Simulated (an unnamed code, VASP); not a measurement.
## Cross-check of C between VASP and the unnamed code

One calculation is typed for both programs; each brings its own data sets. How far apart do they land? The cell is taken from a series of runs on this material, whose earlier steps may have relaxed, scaled, displaced or heated it; both programs get it as it stands.

Program: the unnamed code. Level of theory: plane waves, with VASP 6.6.1 beside it; PBEsol. Results are calculated unless marked as measured.

### Step 1. The starting structure

The cell holds 2 atoms: 2 C. Its edges and angles: a = 2.459 Å, b = 2.459 Å, c = 23.800 Å, α = 90.0°, β = 90.0°, γ = 120.0°. Vacuum lies along c.

### Step 2. VASP: zone-centre phonons, PBEsol

Second derivatives magnify differences that forces hide, and they need a tight electronic threshold.

Lines of VASP's logs that name or quote its potential files are left out.

Contents of INCAR:

```
SYSTEM = C
PREC = Accurate
ENCUT = 600
EDIFF = 1E-08
NELM = 120
ISMEAR = 1
SIGMA = 0.15
LREAL = .FALSE.
ALGO = Normal
GGA = PS
NBANDS = 10
LORBIT = 11
LWAVE = .FALSE.
LCHARG = .FALSE.
ISIF = 2
IBRION = 8
LASPH = .TRUE.
GGA_COMPAT = .FALSE.
NELMDL = -8
KPAR = 2
```

Contents of POSCAR:

```
C
1.0
    2.4588317752      0.0000000000      0.0000000000
   -1.2294158876      2.1294107810      0.0000000000
    0.0000000000      0.0000000000     23.8000000000
C
2
Direct
    0.3333333332      0.6666666668      0.4201680672
    0.6666666666      0.3333333334      0.4201680672
```

Contents of KPOINTS:

```
Automatic mesh
0
Gamma
21 21 1
0 0 0
```

Potentials, in the order of the species: C (PBE family, release 64).

Started as:

```bash
$ mpirun -np 2 vasp_std
```

Numbers of over 12 decimals in the logs are rounded to 6 here.

The log of the run:

```text
[banner, memory and clock lines left out]
running    2 mpi-ranks, on    1 nodes
 distrk:  each k-point on    1 cores,    2 groups
 distr:  one band on    1 cores,    1 groups

 POSCAR found type information on POSCAR C
 POSCAR found :  1 types and       2 ions
|                                                                             |
|               ----> ADVICE to this user running VASP <----                  |
|                                                                             |
|     You enforced a specific xc type in the INCAR file but a different       |
|     [... a line on the potential file left out ...]
|     I HOPE YOU KNOW WHAT YOU ARE DOING!                                     |
|                                                                             |

 LDA part: xc-table for (Slater+PW92), standard interpolation
 POSCAR, INCAR and KPOINTS ok, starting setup
 FFT: planning ... GRIDC
 FFT: planning ... GRID_SOFT
 FFT: planning ... GRID
 WAVECAR not read
 entering main loop
       N       E                     dE             d eps       ncg     rms          rms(c)
DAV:   1     0.650811899538E+02    0.65081E+02   -0.32717E+03   960   0.625E+02
DAV:   2    -0.141056854919E+02   -0.79187E+02   -0.65932E+02  1396   0.119E+02
DAV:   3    -0.205167931457E+02   -0.64111E+01   -0.63966E+01  1388   0.492E+01
DAV:   4    -0.205745756953E+02   -0.57783E-01   -0.57763E-01  1468   0.504E+00
DAV:   5    -0.205750419778E+02   -0.46628E-03   -0.46572E-03  1420   0.364E-01
DAV:   6    -0.205750472107E+02   -0.52329E-05   -0.52328E-05  1460   0.234E-02
DAV:   7    -0.205750475363E+02   -0.32563E-06   -0.32576E-06  1532   0.302E-03
DAV:   8    -0.205750475360E+02    0.30923E-09   -0.22354E-09  1486   0.101E-04    0.640E+00
DAV:   9    -0.196463245985E+02    0.92872E+00   -0.84910E-01  1112   0.546E+00    0.372E+00
DAV:  10    -0.192928364128E+02    0.35349E+00   -0.11514E+00  1280   0.628E+00    0.893E-01
DAV:  11    -0.192885634279E+02    0.42730E-02   -0.25200E-02  1272   0.105E+00    0.114E-01
DAV:  12    -0.192876567926E+02    0.90664E-03   -0.82074E-04  1350   0.169E-01    0.814E-02
DAV:  13    -0.192855173203E+02    0.21395E-02   -0.44515E-03  1222   0.273E-01    0.703E-02
DAV:  14    -0.192859398835E+02   -0.42256E-03   -0.73549E-05  1220   0.575E-02    0.456E-02
[...]
DAV:  18    -0.192874140362E+02   -0.15769E-03   -0.12873E-05  1158   0.118E-02    0.336E-03
DAV:  19    -0.192874239604E+02   -0.99241E-05   -0.21088E-07  1264   0.240E-03    0.215E-03
DAV:  20    -0.192874371358E+02   -0.13175E-04   -0.22134E-07  1084   0.211E-03    0.378E-04
DAV:  21    -0.192874386125E+02   -0.14767E-05   -0.89437E-09  1224   0.411E-04    0.120E-04
DAV:  22    -0.192874393576E+02   -0.74509E-06   -0.83972E-09  1052   0.315E-04    0.448E-05
DAV:  23    -0.192874394473E+02   -0.89718E-07   -0.62527E-10  1186   0.919E-05    0.200E-05
DAV:  24    -0.192874394580E+02   -0.10695E-07   -0.75668E-11  1078   0.471E-05    0.116E-05
DAV:  25    -0.192874394613E+02   -0.33109E-08   -0.64423E-12  1022   0.255E-05
   1 F= -.19287439E+02 E0= -.19287312E+02  d E =-.383802E-03
 Linear response reoptimize wavefunctions to high precision
DAV:   1    -0.192874394616E+02   -0.35470E-09    0.64875E-12  1144   0.825E-06
DAV:   2    -0.192874394616E+02    0.12051E-10    0.63815E-12  1634   0.532E-07
 Linear response DOF=           2
 Linear response progress:
  Degree of freedom:   1/  2
       N       E                     dE             d eps       ncg     rms          rms(c)
RMM:   1    -0.127033247891E+00   -0.12703E+00    0.10814E-02  9588   0.224E+00
RMM:   2    -0.117707363063E+00    0.93259E-02   -0.42782E-03  8445   0.473E-01    0.238E-01
RMM:   3    -0.117739705646E+00   -0.32343E-04   -0.76746E-04  6589   0.199E-01    0.129E-01
RMM:   4    -0.118853703539E+00   -0.11140E-02   -0.83524E-04  6567   0.196E-01    0.140E-02
RMM:   5    -0.118761986152E+00    0.91717E-04   -0.25866E-05  7178   0.318E-02    0.233E-03
RMM:   6    -0.118767703282E+00   -0.57171E-05   -0.12118E-06  7566   0.534E-03    0.755E-04
RMM:   7    -0.118759141569E+00    0.85617E-05    0.29685E-08  8179   0.176E-03    0.225E-04
RMM:   8    -0.118760920973E+00   -0.17794E-05    0.13009E-07  8725   0.605E-04    0.482E-05
RMM:   9    -0.118760497494E+00    0.42348E-06    0.38095E-07  9301   0.234E-04    0.787E-06
RMM:  10    -0.118760630225E+00   -0.13273E-06    0.86790E-09  9506   0.107E-04    0.782E-06
RMM:  11    -0.118760554515E+00    0.75711E-07    0.47144E-08  9581   0.801E-05    0.129E-06
RMM:  12    -0.118760562663E+00   -0.81481E-08    0.50431E-08  9366   0.665E-05    0.207E-07
 first order change of Fermi-energy   0.62808E-06
 force on displaced ion       1 direction 1 : -51.746  -0.001   0.000
 Linear response progress:
  Degree of freedom:   2/  2
       N       E                     dE             d eps       ncg     rms          rms(c)
RMM:   1    -0.149215560973E+00   -0.14922E+00    0.60574E-02  1713   0.205E+00
RMM:   2    -0.149619452929E+00   -0.40389E-03   -0.21829E-03  1701   0.310E-01    0.185E-01
RMM:   3    -0.149404461738E+00    0.21499E-03   -0.67692E-04  1829   0.163E-01    0.960E-02
RMM:   4    -0.149623829958E+00   -0.21937E-03   -0.34290E-04  1789   0.115E-01    0.173E-02
RMM:   5    -0.149460675885E+00    0.16315E-03   -0.31445E-05  1795   0.313E-02    0.260E-03
RMM:   6    -0.149460453091E+00    0.22279E-06   -0.62214E-07  1822   0.519E-03    0.108E-03
RMM:   7    -0.149451907396E+00    0.85457E-05   -0.13378E-07  1924   0.221E-03    0.306E-04
RMM:   8    -0.149461737850E+00   -0.98305E-05   -0.93998E-08  1940   0.132E-03    0.224E-04
RMM:   9    -0.149460377096E+00    0.13608E-05   -0.16768E-08  1935   0.492E-04    0.110E-04
RMM:  10    -0.149460729083E+00   -0.35199E-06   -0.55258E-08  2140   0.667E-04    0.382E-05
RMM:  11    -0.149460809530E+00   -0.80447E-07   -0.12351E-08  2203   0.268E-04    0.268E-05
RMM:  12    -0.149460833426E+00   -0.23896E-07   -0.15426E-08  2188   0.254E-04    0.976E-06
RMM:  13    -0.149460829539E+00    0.38876E-08   -0.33899E-08  2206   0.156E-04    0.439E-06
 first order change of Fermi-energy   0.60464E-04
 force on displaced ion       1 direction 3 :  -0.000   0.000 -16.920
 Linear response finished
```

Hardware: 2 MPI ranks of Intel Xeon 6975P-C (Granite Rapids), shared host.

OUTCAR, selected parts (step 2):

```text
ion  position               nearest neighbor table
   1  0.333  0.667  0.420-   2 1.42   2 1.42   2 1.42
   2  0.667  0.333  0.420-   1 1.42   1 1.42   1 1.42

  LATTYP: Found a hexagonal cell.
 ALAT       =     2.4588317752
 C/A-ratio  =     9.6793933770

 Subroutine GETGRP returns: Found 24 space group operations
 (whereof 12 operations were pure point group operations)

The static configuration has the point symmetry C_6v.
 The point group associated with its full space group is D_6h.

 Found     48 irreducible k-points:

   k-points           NKPTS =     48   k-points in BZ     NKDIM =     48   number of bands    NBANDS=     10

   dimension x,y,z NGX =    20 NGY =   20 NGZ =  192
   dimension x,y,z NGXF=    40 NGYF=   40 NGZF=  384

   ENCUT  =  600.0 eV  44.10 Ry    6.64 a.u.   4.91  4.91 47.53*2*pi/ulx,y,z

   NELECT =       8.0000    total number of electrons

 k-points in reciprocal lattice and weights: Automatic mesh
   0.00000000  0.00000000  0.00000000       0.002
   0.04761905  0.00000000  0.00000000       0.014
   0.09523810  0.00000000  0.00000000       0.014
   0.14285714  0.00000000  0.00000000       0.014
   0.19047619  0.00000000  0.00000000       0.014
   0.23809524  0.00000000  0.00000000       0.014
   0.28571429  0.00000000  0.00000000       0.014
   0.33333333  0.00000000  0.00000000       0.014
   0.38095238  0.00000000  0.00000000       0.014
[...]
0.33333333  0.28571429  0.00000000       0.027
   0.33333333  0.33333333  0.00000000       0.005

 average (electrostatic) potential at core
       1 -58.5195       2 -58.5195

  Total        0.0584005      0.0584005     -0.0358473      0.0000000      0.0000000      0.0000000
  in kB        0.7508656      0.7508656     -0.4608946      0.0000000      0.0000000      0.0000000
  external PRESSURE =       0.3469456 kB  Pullay stress =       0.0000000 kB

  energy-cutoff  :      600.00
  volume of cell :      124.61
      direct lattice vectors                 reciprocal lattice vectors
     2.458831775  0.000000000  0.000000000     0.406697201  0.234806738  0.000000000
    -1.229415888  2.129410781  0.000000000     0.000000000  0.469613477  0.000000000
     0.000000000  0.000000000 23.800000000     0.000000000  0.000000000  0.042016807

 POSITION                                       TOTAL-FORCE (eV/Angst)
 -----------------------------------------------------------------------------------
     -0.00000      1.41961     10.00000         0.000000     -0.000000      0.000000
      1.22942      0.70980     10.00000        -0.000000      0.000000     -0.000000
 -----------------------------------------------------------------------------------
    total drift:                                0.000000     -0.000000      0.000003

 Eigenvectors and eigenvalues of the dynamical matrix
 ----------------------------------------------------

   1 f  =   45.889798 THz   288.334106 2PiTHz 1530.718904 cm-1   189.784871 meV
             X         Y         Z           dx          dy          dz
     -0.000000  1.419607 10.000000     0.000000    0.707107    0.000000
      1.229416  0.709804 10.000000     0.000000   -0.707107    0.000000

   2 f  =   45.889798 THz   288.334106 2PiTHz 1530.718904 cm-1   189.784871 meV
             X         Y         Z           dx          dy          dz
     -0.000000  1.419607 10.000000     0.707107    0.000000    0.000000
      1.229416  0.709804 10.000000    -0.707107    0.000000    0.000000

   3 f  =   26.240922 THz   164.876575 2PiTHz  875.302936 cm-1   108.523684 meV
             X         Y         Z           dx          dy          dz
     -0.000000  1.419607 10.000000     0.000000    0.000000   -0.707107
      1.229416  0.709804 10.000000     0.000000    0.000000    0.707107

   4 f  =    0.000000 THz     0.000002 2PiTHz    0.000011 cm-1     0.000001 meV
             X         Y         Z           dx          dy          dz
     -0.000000  1.419607 10.000000     0.000000    0.707107    0.000000
      1.229416  0.709804 10.000000     0.000000    0.707107    0.000000

   5 f  =    0.000000 THz     0.000000 2PiTHz    0.000000 cm-1     0.000000 meV
             X         Y         Z           dx          dy          dz
     -0.000000  1.419607 10.000000     0.000000    0.000000    0.707107
      1.229416  0.709804 10.000000     0.000000    0.000000    0.707107

   6 f/i=    0.000000 THz     0.000000 2PiTHz    0.000000 cm-1     0.000000 meV
             X         Y         Z           dx          dy          dz
     -0.000000  1.419607 10.000000    -0.707107    0.000000    0.000000
      1.229416  0.709804 10.000000    -0.707107    0.000000    0.000000

 ELASTIC MODULI CONTR FROM IONIC RELAXATION (kBar)
 Direction    XX          YY          ZZ          XY          YZ          ZX
 --------------------------------------------------------------------------------
 XX         -20.7237     20.7237     -0.0000     -0.0000      0.0000      0.0000
 YY          20.7237    -20.7237      0.0000     -0.0000     -0.0000      0.0000
 ZZ          -0.0000      0.0000     -0.0000     -0.0000      0.0000      0.0000
 XY          -0.0000     -0.0000     -0.0000    -20.7237     -0.0000      0.0000
 YZ           0.0000     -0.0000      0.0000     -0.0000     -0.0000      0.0000
 ZX           0.0000      0.0000      0.0000      0.0000      0.0000      0.0000
 --------------------------------------------------------------------------------
```

(Continued in part 2 of 2.)

[Lines on the potential files, build, host, timing and source positions are cut from VASP's logs without a mark.]

[Logs are printed without paths, hosts, clocks, repeated set-up lines and the standing remarks that a program may print on its own settings, such as how far it seeks lower states.]

[Hosts, paths, dates, database ids (printed as entryN), source tags and the programs' standing remarks are cut or masked in the printed files.]

[VASP runs that did not converge can be left out without a line of their own.]
